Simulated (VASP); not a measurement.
These are HSE06 screened hybrid, VASP's PBE PAW potentials (set 64) (plane waves; VASP 6.6.1) values and carry that method's errors.

VASP input:

**POSCAR**
```
ZrSe2
1.0
  3.8835620000   0.0000000000   0.0000000000
 -1.9417810000   3.3632640000   0.0000000000
  0.0000000000   0.0000000000   6.5215080000
Zr Se
1 2
Cartesian
  0.0000000000   0.0000000000   0.0000000000
  1.9417829418   1.1210868789   4.9294774670
 -0.0000019418   2.2421771211   1.5920305330
```

### INCAR
```
SYSTEM = ZrSe2
PREC = Accurate
ENCUT = 300
EDIFF = 1E-6
NELM = 100
ALGO = Normal
LREAL = .FALSE.
LASPH = .TRUE.
ISMEAR = -1
SIGMA = 0.05
GGA = PE
HFSCREEN = 0.2
AEXX = 0.25
LHFCALC = .TRUE.
PRECFOCK = Fast
ISYM = 3
LMAXMIX = 4
LWAVE = .FALSE.
LCHARG = .FALSE.
ISIF = 2
```

**KPOINTS**
```
Regular mesh
0
Gamma
5 5 3
0 0 0
```

POTCAR, in this order: Zr_sv Se (PBE.64 set). Program: vasp_std.

Output of the run:

### OSZICAR
```
       N       E                     dE             d eps       ncg     rms          rms(c)
DAV:   1    -0.174108864949E+04   -0.17411E+04   -0.91152E+03   440   0.893E+02
DAV:   2    -0.186267265252E+04   -0.12158E+03   -0.12074E+03   520   0.233E+02
DAV:   3    -0.186835178583E+04   -0.56791E+01   -0.56723E+01   624   0.458E+01
DAV:   4    -0.186842466000E+04   -0.72874E-01   -0.72859E-01   544   0.552E+00
DAV:   5    -0.260496421865E+02    0.18424E+04   -0.75296E+00   440   0.217E+01    0.133E+01
DAV:   6    -0.231450003568E+02    0.29046E+01   -0.83398E+00   416   0.162E+01    0.725E+00
DAV:   7    -0.233651717885E+02   -0.22017E+00   -0.28182E+00   544   0.748E+00    0.408E+00
DAV:   8    -0.233402113933E+02    0.24960E-01   -0.18365E-01   528   0.265E+00    0.213E+00
DAV:   9    -0.233211328242E+02    0.19079E-01   -0.14977E-01   472   0.189E+00    0.950E-01
DAV:  10    -0.233248119556E+02   -0.36791E-02   -0.16701E-02   520   0.700E-01    0.513E-01
DAV:  11    -0.233232496484E+02    0.15623E-02   -0.27923E-03   504   0.348E-01    0.296E-01
DAV:  12    -0.233231847926E+02    0.64856E-04   -0.14333E-03   496   0.210E-01    0.160E-01
DAV:  13    -0.233231600993E+02    0.24693E-04   -0.14022E-04   584   0.935E-02    0.867E-02
DAV:  14    -0.233231492147E+02    0.10885E-04   -0.90916E-05   496   0.595E-02    0.494E-02
DAV:  15    -0.233231584782E+02   -0.92634E-05   -0.21239E-05   496   0.294E-02    0.314E-02
DAV:  16    -0.233231634238E+02   -0.49457E-05   -0.39235E-06   472   0.162E-02    0.202E-02
DAV:  17    -0.233231666123E+02   -0.31885E-05   -0.20406E-06   408   0.109E-02    0.131E-02
DAV:  18    -0.233231684935E+02   -0.18812E-05   -0.75923E-07   376   0.727E-03    0.873E-03
DAV:  19    -0.233231695594E+02   -0.10659E-05   -0.37467E-07   376   0.488E-03    0.586E-03
DAV:  20    -0.233231702075E+02   -0.64807E-06   -0.18138E-07   360   0.329E-03
   1 F= -.23323170E+02 E0= -.23323170E+02  d E =-.383770E-06
```

**OUTCAR**
```
------------------------ aborting loop because EDIFF is reached ----------------------------------------
  FORCE on cell =-STRESS in cart. coord.  units (eV):
  Direction    XX          YY          ZZ          XY          YZ          ZX
  --------------------------------------------------------------------------------------
  Total       -2.5993138     -2.5993148     -2.1672186     -0.0000000      0.0000000     -0.0000000
  in kB      -48.8911287    -48.8911477    -40.7637434     -0.0000000      0.0000000     -0.0000000
  external PRESSURE =     -46.1820066 kB  Pullay stress =       0.0000000 kB
  volume of cell :       85.18
      direct lattice vectors                 reciprocal lattice vectors
     3.883562000  0.000000000  0.000000000     0.257495567  0.148665106  0.000000000
    -1.941781000  3.363264000  0.000000000     0.000000000  0.297330213  0.000000000
     0.000000000  0.000000000  6.521508000     0.000000000  0.000000000  0.153338768
  FREE ENERGIE OF THE ION-ELECTRON SYSTEM (eV)
  ---------------------------------------------------
  free  energy   TOTEN  =       -23.3231702075 eV

  energy  without entropy=      -23.3231698237  energy(sigma->0) =      -23.32317002

  exchange ACFDT corr.  =         0.00000000  see jH, gK, PRB 81, 115126
```
(Selected blocks of OUTCAR.)

### OUTCAR
```
 val. band max:        2.7826126104   @ k =   0.0000   0.0000   0.0000

 cond. band min:       4.0950928705   @ k =   0.0000   0.4000   0.3333


 Fermi energy:         3.4132788839

 k-point     1 :       0.0000    0.0000    0.0000
  band No.  band energies     occupation
      1     -50.3890      2.00000
      2     -26.9936      2.00000
      3     -26.8856      2.00000
      4     -26.8856      2.00000
      5     -11.2297      2.00000
      6     -10.0990      2.00000
      7      -1.8219      2.00000
      8       0.0912      2.00000
      9       0.0912      2.00000
     10       2.6944      2.00000
     11       2.7826      1.99999
     12       2.7826      1.99999
     13       4.7033      0.00000
     14       4.7033      0.00000
     15       5.2396      0.00000
     16       7.8394      0.00000

 k-point     2 :       0.2000   -0.0000    0.0000
  band No.  band energies     occupation
      1     -50.3855      2.00000
      2     -26.9817      2.00000
      3     -26.9429      2.00000
      4     -26.8985      2.00000
      5     -10.9029      2.00000
      6     -10.1115      2.00000
      7      -1.3104      2.00000
      8      -0.3504      2.00000
      9       0.2423      2.00000
     10       0.7292      2.00000
     11       1.9881      2.00000
     12       2.4858      2.00000
     13       4.5981      0.00000
     14       5.5570      0.00000
     15       5.7636      0.00000
     16       7.3870      0.00000

 k-point     3 :       0.4000    0.0000    0.0000
  band No.  band energies     occupation
      1     -50.3799      2.00000
      2     -27.0350      2.00000
      3     -26.9619      2.00000
      4     -26.9190      2.00000
      5     -10.3485      2.00000
      6     -10.0821      2.00000
      7      -1.5423      2.00000
      8      -0.3994      2.00000
      9      -0.0444      2.00000
     10       0.2938      2.00000
     11       1.1587      2.00000
     12       1.4978      2.00000
     13       4.2064      0.00000
...
```

At this cut-off the stress carries a Pulay error, which pulls relaxed volumes low.

The structure comes from a computed database's ZrSe2 entry; how it stands against other phases isn't given here. The cell was not relaxed at this level. The run is one of a series of settings (KPOINTS 5×5×3 Γ-centred mesh against the base run), some of them coarse on purpose.
